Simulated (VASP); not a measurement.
An input for Quantum ESPRESSO's pw.x (written as the equivalent of a VASP run, and not itself run):

```
&CONTROL
  calculation = 'scf'
  pseudo_dir = './pseudo'
  outdir = './out'
  tprnfor = .true.
  tstress = .true.
/
&SYSTEM
  ibrav = 0
  nat = 4
  ntyp = 1
  ecutwfc = 44
  occupations = 'smearing'
  smearing = 'gaussian'
  degauss = 0.003675
  input_dft = 'pbe'
/
&ELECTRONS
  conv_thr = 7.3e-09
  electron_maxstep = 100
/
ATOMIC_SPECIES
  P 30.974 P.upf
CELL_PARAMETERS angstrom
     1.6576545   -5.5697358   -0.0000000
     1.6576545    5.5697358    0.0000000
     0.0000000    0.0000000    4.5456535
ATOMIC_POSITIONS crystal
  P    0.1251948  0.9351314  0.9137347
  P    0.4049683  0.5950317  0.4137347
  P    0.5950317  0.4049683  0.5862653
  P    0.9049683  0.0950317  0.0862653
K_POINTS automatic
  6 6 6 0 0 0
```

Task: Write the VASP files for the same calculation (PBE).

Result: This is not unique; one that fits is 
### INCAR
```
ALGO = Normal
EDIFF = 1E-7
ENCUT = 480
GGA = PE
ISIF = 2
ISMEAR = 0
LASPH = .TRUE.
LCHARG = .FALSE.
LREAL = .FALSE.
LWAVE = .FALSE.
NELM = 100
PREC = Accurate
SIGMA = 0.05
SYSTEM = P
```

**KPOINTS**
```
kpoints
0
gamma
 6 6 6
```

### POSCAR
```
P
1
    1.6576545499    -5.5697358439    -0.0000000000
    1.6576545499     5.5697358439     0.0000000000
    0.0000000000     0.0000000000     4.5456535202
P
4
Direct
  0.1251947668   0.9351314333   0.9137346582
  0.4049683332   0.5950316668   0.4137346582
  0.5950316668   0.4049683332   0.5862653418
  0.9049683332   0.0950316668   0.0862653418
```

POTCAR, in this order: P (PBE.64 set). Program: vasp_std.

What does not carry over: the potentials are each code's own (VASP's PAW set, PseudoDojo norm-conserving files in pw.x), so ENCUT and ecutwfc are chosen apart and not converted; conv_thr bounds pw.x's estimated SCF error, while EDIFF bounds the energy change between steps.

The compound is P in the black structure. This cell was strained or had an atom moved on purpose.
